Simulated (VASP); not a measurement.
OSZICAR of a VASP run on ZrN (relaxed from the rock salt structure, space group Fm-3m):

File OSZICAR:
```
       N       E                     dE             d eps       ncg     rms          rms(c)
DAV:   1     0.128142126923E+03    0.12814E+03   -0.96823E+03  2896   0.142E+03
DAV:   2    -0.180467888341E+02   -0.14619E+03   -0.13916E+03  3372   0.369E+02
DAV:   3    -0.244989643493E+02   -0.64522E+01   -0.63979E+01  3992   0.755E+01
DAV:   4    -0.247559230112E+02   -0.25696E+00   -0.25676E+00  3844   0.137E+01
DAV:   5    -0.247618532532E+02   -0.59302E-02   -0.59335E-02  3976   0.184E+00    0.237E+01
DAV:   6    -0.216556166609E+02    0.31062E+01   -0.15788E+01  3520   0.325E+01    0.102E+01
DAV:   7    -0.215796174793E+02    0.75999E-01   -0.10386E+00  3764   0.825E+00    0.687E+00
DAV:   8    -0.215567237581E+02    0.22894E-01   -0.19538E-01  3360   0.407E+00    0.996E-01
DAV:   9    -0.215519669199E+02    0.47568E-02   -0.48366E-02  3792   0.145E+00    0.463E-01
DAV:  10    -0.215515579859E+02    0.40893E-03   -0.41730E-03  3332   0.727E-01    0.216E-01
DAV:  11    -0.215515418405E+02    0.16145E-04   -0.27451E-04  3344   0.198E-01    0.357E-02
DAV:  12    -0.215515376098E+02    0.42307E-05   -0.64780E-06  4160   0.263E-02    0.111E-02
DAV:  13    -0.215515374926E+02    0.11720E-06   -0.72026E-07  3388   0.946E-03    0.116E-03
DAV:  14    -0.215515374830E+02    0.96295E-08   -0.36516E-08  1984   0.210E-03
   1 F= -.21551537E+02 E0= -.21551537E+02  d E =0.000000E+00
```

Q: Which electronic solver shows in the log?

A: It is blocked Davidson (ALGO = Normal, or the opening steps of other solvers). The INCAR had ALGO = Normal.

Q: Can the final energy be trusted as converged?

A: Self-consistency was reached. It stopped with EDIFF = 1E-7, NELM = 100 (PBEsol GGA, plane waves, VASP's PBE PAW potentials (set 64)).

The structure was generated: ZrN was put into the rock salt type (Fm-3m), which is also its known phase. It was relaxed first, which changed the volume by -37 %. The electron count is odd and the run is not spin-polarised, which forces a metal.
